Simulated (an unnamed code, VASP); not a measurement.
**Cross-check of Ta2MoCS4 (2H-MoS2 under Ta2CS2 MXene, AA') between VASP and the unnamed code**

One calculation is typed for both programs; each brings its own data sets. How far apart do they land? Of the first pair: The structure shown is the start of the unnamed-code relaxation below; VASP solves that cell, so the two are compared at the walk's first step.

Program: the unnamed code. Level of theory: plane waves, with VASP 6.6.1 beside it; LDA. Results are calculated unless marked as measured.

## Step 1: The structure

The cell holds 8 atoms: 4 S, 1 Mo, 2 Ta and 1 C. Its edges and angles: a = 3.203 Å, b = 3.203 Å, c = 55.779 Å, α = 90.0°, β = 90.0°, γ = 120.0°. Vacuum lies along c.

## Step 2: unnamed code: relaxation, LDA

The unnamed code runs on its default PAW (the set named soft_2) files.

The two programs are compared at the cell with which this relaxation starts, whose forces are those of its first step.

Input file input.yaml:

```yaml
crystal:
  lattice:
    - [3.20304, 0.0, 0.0]
    - [-1.60152, 2.7739140093, 0.0]
    - [0.0, 0.0, 55.7789958147]
  atoms:
    - { symbol: S, position: [0.3333333333, 0.6666666667, 0.3890353292] }
    - { symbol: Mo, position: [0.0, 0.0, 0.4182810846] }
    - { symbol: S, position: [0.3333333333, 0.6666666667, 0.4475268401] }
    - { symbol: S, position: [0.0, 0.0, 0.5013105261] }
    - { symbol: Ta, position: [0.6666666667, 0.3333333333, 0.5333167284] }
    - { symbol: C, position: [0.3333333333, 0.6666666667, 0.5561375984] }
    - { symbol: Ta, position: [0.0, 0.0, 0.5789584686] }
    - { symbol: S, position: [0.6666666667, 0.3333333333, 0.6109646708] }
  periodic: [true, true, false]
kpoints:
  mp_grid: { grid: [12, 12, 1] }
hamiltonian:
  xc: lda
scf:
  occupations: { method: fermi_dirac, width: 0.05 }
  convergence: { dr2_threshold: 1.0e-09 }
relax:
  f_tol: 0.004
  max_steps: 90
  cell: {}
output:
  write_potential: true
  write_density: true
  volumetric_format: npy
```

Run with:

```sh
$ dft run input.yaml --threads 8 --pin off --max-ram 12288MiB --backend cpu --events-out ev --progress --plain --runs-dir out
```

Numbers of over 12 decimals in the logs are rounded to 6 here.

Output:

```text
Warning: relax.cell: scf.convergence.dr2_threshold = 1e-9 eV is looser than the 1.59738203861e-10 eV advised for a relaxation that steers and ends on the stress (1e-10 eV for each atom of the cell: 8, times the square of relax.cell.stress_2d_tol = 0.05 N/m over 22.4 Å (the atoms' height at the walk's start and 5 Å past either face), 2.234e-2 GPa, over a crystal's default 0.05). What an SCF threshold leaves in a stress goes as its square root, and in the free energy as the threshold itself, and one threshold admits the most on a small cell: [figures from the program's tests cut] Set scf.convergence.dr2_threshold to 1.59738203861e-10 eV or tighter. [rest of the remark cut]
Engine: dft, aarch64-unknown-linux-gnu
Pseudopotentials: kind: paw
Pseudopotential: S, paw, valence charge 6, recommended cutoff 420 eV (normal), S.paw
Pseudopotential: Mo, paw, valence charge 14, recommended cutoff 420 eV (normal), Mo.paw
Pseudopotential: Ta, paw, valence charge 13, recommended cutoff 420 eV (normal), Ta.paw
Pseudopotential: C, paw, valence charge 4, recommended cutoff 420 eV (normal), C.paw
Functional definition: SPW92
  exchange = slater_x
  correlation = pw_c
Crystal: 8 atoms, lattice volume = 495.594 Å³
Basis set: ecut = 420 eV, 9847 PW (Γ)
Bands: 42, of which v1, the nominal top of the filled ones, is band 34 counted from 1 (33 counted from 0)
Symmetry: 6 space group operations
Space group: P3m1 (ITA 156), of the structure as read, at distance tolerance 7.9e-5 Å
k-points: 19 of 144 (time reversal used)
Non-local potential: S, projectors of the file, l = 0: 2, l = 1: 2, l = 2: 2
Non-local potential: Mo, projectors of the file, l = 0: 3, l = 1: 2, l = 2: 2, l = 3: 1
Non-local potential: Ta, projectors of the file, l = 0: 3, l = 1: 2, l = 2: 2, l = 3: 1
Non-local potential: C, projectors of the file, l = 0: 2, l = 1: 2, l = 2: 1
PAW form: soft (Blöchl's): semilocal exchange-correlation on the pseudo side does not see the compensation charge
PAW frozen core: S, regenerated for the run's functional, and the local potential with it (the file was generated under x = pbe(κ = 0.804, μ = 0.219515), c = pbe(β = 0.066725))
PAW frozen core: Mo, regenerated for the run's functional, and the local potential with it (the file was generated under x = pbe(κ = 0.804, μ = 0.219515), c = pbe(β = 0.066725))
PAW frozen core: Ta, regenerated for the run's functional, and the local potential with it (the file was generated under x = pbe(κ = 0.804, μ = 0.219515), c = pbe(β = 0.066725))
PAW frozen core: C, regenerated for the run's functional, and the local potential with it (the file was generated under x = pbe(κ = 0.804, μ = 0.219515), c = pbe(β = 0.066725))
PAW one-centre angular grid: S, 110 points (default); XC on 64 Gauss nodes
PAW one-centre angular grid: Mo, 590 points (default); XC on 64 Gauss nodes
PAW one-centre angular grid: Ta, 590 points (default); XC on 64 Gauss nodes
PAW one-centre angular grid: C, 110 points (default); XC on 64 Gauss nodes
Initial density: superposition of atomic densities (neutral atoms: chi_scale 0, normalization atom), corrected by the library's trained network
Initial wavefunctions: pseudopotential atomic-orbital guess
Functional: x = slater, c = lda
SCF iter   1: F=—  HF=-27936.298985 eV  |F-HF|=—  |Δ(HF+E_count)|=         —  Δρ=5.06e-3  dr2=5.07e-1  ethr=1.77e-3  ⟨swp⟩=13.4  Hψ=5406  notcnv=0  defer=1
preconditioner: auto → LDOS  [metal: Δε(μ)=0.080 eV  Ē_g=7.500 eV  σ=0.050 eV  W_gap=0.38  n_scr=34 (ndim 8)  ℏωp=11.1 eV  f_vac=0.712  D(μ)=1.83/eV (n_scr^D=14)  β→1.0]
SCF iter   2: F=—  HF=-27936.452044 eV  |F-HF|=—  |Δ(HF+E_count)|=   1.53e-1  Δρ=6.98e-3  dr2=2.28e0  ethr=7.46e-4  ⟨swp⟩=4.3  Hψ=1922  notcnv=0  defer=28  recentre
SCF iter   3: F=—  HF=-27936.279782 eV  |F-HF|=—  |Δ(HF+E_count)|=   1.72e-1  Δρ=2.95e-3  dr2=2.59e-1  ethr=7.46e-4  ⟨swp⟩=4.9  Hψ=1800  notcnv=0  defer=25
SCF iter   4: F=—  HF=-27936.266266 eV  |F-HF|=—  |Δ(HF+E_count)|=   1.35e-2  Δρ=2.07e-3  dr2=8.97e-2  ethr=3.81e-4  ⟨swp⟩=4.3  Hψ=1620  notcnv=0  defer=27
SCF iter   5: F=—  HF=-27936.256982 eV  |F-HF|=—  |Δ(HF+E_count)|=   9.28e-3  Δρ=5.49e-4  dr2=3.05e-3  ethr=1.32e-4  ⟨swp⟩=3.1  Hψ=1262  notcnv=0  defer=29
SCF iter   6: F=—  HF=-27936.257020 eV  |F-HF|=—  |Δ(HF+E_count)|=   3.77e-5  Δρ=2.02e-4  dr2=5.40e-4  ethr=4.49e-6  ⟨swp⟩=3.2  Hψ=1679  notcnv=0  defer=29
[...]
iter 1 solved again at ethr=2.66e-7 eV; its pass at ethr=3.10e-3 eV (dr2=1.81e-4 eV) is discarded
SCF iter   1: F=—  HF=-27937.091377 eV  |F-HF|=—  |Δ(HF+E_count)|=         —  Δρ=9.17e-6  dr2=8.07e-8  ethr=2.66e-7  ⟨swp⟩=6.6  Hψ=10091  notcnv=0
eigensolver tolerance schedule: the retry pair's looser diagonalisation over-reported the residual by 2235.80 of it (diagonalisation noise at 0.24 of the residual, at the tolerance the schedule requests for it); recorded, not acted on — ethr = c·dr2/N_el stays at c = 1.0e-1
SCF iter   2: F=—  HF=-27937.091061 eV  |F-HF|=—  |Δ(HF+E_count)|=   3.16e-4  Δρ=1.90e-6  dr2=2.06e-8  ethr=1.19e-10  ⟨swp⟩=6.0  Hψ=3254  notcnv=0
SCF iter   3: F=—  HF=-27937.091061 eV  |F-HF|=—  |Δ(HF+E_count)|=  4.26e-10  Δρ=1.11e-6  dr2=2.11e-8  ethr=3.02e-11  ⟨swp⟩=3.1  Hψ=1552  notcnv=0
SCF iter   4: F=—  HF=-27937.091061 eV  |F-HF|=—  |Δ(HF+E_count)|=   2.30e-9  Δρ=6.62e-7  dr2=5.82e-9  ethr=3.02e-11  ⟨swp⟩=2.1  Hψ=1102  notcnv=0
SCF iter   5: F=—  HF=-27937.091061 eV  |F-HF|=—  |Δ(HF+E_count)|=  3.49e-10  Δρ=2.90e-7  dr2=3.85e-9  ethr=8.57e-12  ⟨swp⟩=2.5  Hψ=1037  notcnv=0
SCF iter   6: F=-27937.091061 eV  HF=-27937.091061 eV  |F-HF|=8.00e-11  |Δ(HF+E_count)|=  2.95e-10  Δρ=8.30e-8  dr2=1.03e-10  ethr=1.47e-12  ⟨swp⟩=14.6  Hψ=7483  notcnv=0
SCF 9 converged in 6 iterations: F = -27937.091061 eV  dr2 = 1.03e-10
relax step   9: F+E_penalty+E_count = -27937.09106064 eV  Δ(F+E_penalty+E_count) = +4.928e-4 eV  max|allowed force component| = 2.916e-3 eV/Å  Δτ_max = 0.0000 Å  P = -0.001 N/m  Ω = 491.620 Å³  fix = [c, alpha, beta]  reactions: c -0.000 N/m  stress off target by 1.47e-3 N/m on what of the cell is left free  SCF on the basis re-selected at this cell (its energy is not comparable with the rows above)  (6 SCF iters)
basis re-selected at this cell: Δ(F+E_penalty+E_count) = +4.928e-4 eV, ΔP = -0.003 N/m vs the last step (what re-selecting the basis moved, of the pressure what is left beyond the Pulay correction that the steps carried, after the strain that the cell walked since its last selection, with what the two solves' SCF thresholds leave and, on support functions, any second-order correction that the steps lacked; it is no m [...]
WARN: The output density's exchange-correlation potential varies sharply where the density is thin. Do not read a vacuum level from v_tot or v_xc, or from such a field of the output density. On a cell that repeats whose density bears no net charge and no dipole along the vacuum's axis use v_es (v_loc + v_h of the components); under efield.dipole_correction with no amplitude use v_es + v_field, which holds any externa [...]
SCF converged after 6 iterations
Free energy (F): -27937.091061 eV
Harris-Foulkes:  -27937.091061 eV  (|F-HF|=8.00e-11)
Internal energy: -27937.076808 eV  (E = F + TS)
E sigma→0 (E₀):  -27937.083934 eV
Entropy (-TS):   -0.014253 eV (-1.782 meV/atom)
Fermi energy:    -5.443787 eV
--- Per-component energies (eV) ---
  E_band       = -1662.437880
  E_kinetic    = 1701.998103
  E_local      = -457088.833138  (includes V_loc(G=0)·N_el)
  E_nonlocal   = 334.529201
  E_hartree    = 227429.186708
  E_xc         = -1054.461593
  E_vxc        = -1054.264148  (∫ρ·V_xc dr)
  E_paw        = -21754.853217  (= ΣΔE_a)
  E_vpaw       = -414.242580  (= ΣTr[D̂ρ^β])
  E_aug_tail   = 0.000291  (compensation charges beyond the density's cutoff)
  E_ewald      = 222493.690593
  E_core_change = 1.666244  (= ΣΔE_core)
  E_smearing   = -0.014253  (= −TS)
  E_closure    = 0.000000  (closes the sum)
  Σ components = -27937.091061   (vs F -27937.091061, Δ=0.00e0)
--- Forces (eV/Å), atoms counted from 1 ---
  atom   1  S      0.00000000     0.00000000     0.00016829
  atom   2  Mo    -0.00000000     0.00000000     0.00021668
  atom   3  S      0.00000000     0.00000000     0.00038737
  atom   4  S      0.00000000    -0.00000000     0.00057779
  atom   5  Ta     0.00000000    -0.00000000    -0.00173807
  atom   6  C      0.00000000     0.00000000     0.00319028
  atom   7  Ta     0.00000000     0.00000000    -0.00105739
  atom   8  S      0.00000000     0.00000000     0.00045107
  max |Σ_I F_I| component: 2.20e-3 eV/Å
--- 2D stress c σ (N/m, compression-positive) ---
       -0.001466       0.000000       0.000000
       -0.000000      -0.001466      -0.000000
        0.000000      -0.000000      -0.000000
  P = ½ c Tr σ = -0.0015 N/m
--- Band table (eV; the first three rows and the last of 19) ---
  k-point 0: bands = [... 30 lower, -6.1448, -6.1448, -6.1267, -5.5275, -5.5275, -5.4619, -3.6066, -3.6066, ... 4 higher]
  k-point 1: bands = [... 30 lower, -6.8165, -6.6187, -6.2090, -5.8572, -5.1615, -4.9927, -3.6961, -3.6269, ... 4 higher]
  k-point 2: bands = [... 30 lower, -7.0549, -7.0115, -6.6061, -6.3788, -4.8650, -4.6718, -3.8298, -3.6756, ... 4 higher]
  k-point 18: bands = [... 30 lower, -8.7128, -8.3625, -6.3802, -4.7765, -4.5749, -4.4858, -4.4568, -3.2127, ... 4 higher]
  the weakly bound empty levels are not read free of the cell's end (no_gap_told)
--- Relaxed structure (8 steps of the walk, 8 accepted, 1 SCFs on fresh bases) ---
  F+E_penalty+E_count = -27937.09106064 eV   max|allowed force component| = 2.916e-3 eV/Å   (the final SCF, on the basis selected at the relaxed cell)
  cell:  # Å, volume = 491.6205 Å³
    - [3.190174, 0, 0]
    - [-1.595087, 2.762771, 0]
    - [0, 0, 55.7789958147]
  atoms:
    - { symbol: S, position: [0.333333, 0.666667, 0.397005] }
    - { symbol: Mo, position: [-1.8503717076816678e-17, -3.238150488543893e-17, 0.424403] }
    - { symbol: S, position: [0.333333, 0.666667, 0.451836] }
    - { symbol: S, position: [-1.8503717076816678e-17, -3.238150488543893e-17, 0.502055] }
    - { symbol: Ta, position: [0.666667, 0.333333, 0.531269] }
    - { symbol: C, position: [0.333333, 0.666667, 0.552481] }
    - { symbol: Ta, position: [-1.8503717076816678e-17, -3.238150488543893e-17, 0.573626] }
    - { symbol: S, position: [0.666667, 0.333333, 0.602855] }
```

Run time: 59 s. Hardware: 8 threads of Arm Neoverse V2, shared host; peak memory 1.4 GiB.

(Continued in part 2 of 2.)

[Lines on the potential files, build, host, timing and source positions are cut from VASP's logs without a mark.]

[Logs are printed without paths, hosts, clocks, repeated set-up lines and the standing remarks that a program may print on its own settings, such as how far it seeks lower states.]

[Hosts, paths, dates, database ids (printed as entryN), source tags and the programs' standing remarks are cut or masked in the printed files.]

[VASP runs that did not converge can be left out without a line of their own.]
